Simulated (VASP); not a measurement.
OSZICAR of a VASP run on CdSe:

**OSZICAR**
```
       N       E                     dE             d eps       ncg     rms          rms(c)
DAV:   1    -0.749137236554E+02   -0.74914E+02   -0.70570E-07   890   0.772E-04    0.189E-04
DAV:   2    -0.749137236572E+02   -0.18626E-08   -0.25380E-08   840   0.342E-04    0.134E-04
DAV:   3    -0.749137236590E+02   -0.17390E-08   -0.50000E-09   704   0.118E-04    0.750E-05
DAV:   4    -0.749137236605E+02   -0.15752E-08   -0.17591E-09   688   0.786E-05
   1 F= -.74913724E+02 E0= -.74913724E+02  d E =-.926427E-13
```

Question: Which electronic solver shows in the log?

Answer: It is blocked Davidson (ALGO = Normal, or the opening steps of other solvers). The INCAR had ALGO = Normal.

Question: Can the final energy be trusted as converged?

Answer: The run converged. It stopped with EDIFF = 1E-6, NELM = 100 (PBE GGA, plane waves, VASP's PBE PAW potentials (set 64)). This is a static run at fixed atoms, so only the electronic loop is shown to be converged, not the geometry.

The cell is a thin slab with vacuum, built from CdSe (wurtzite): (110) face.
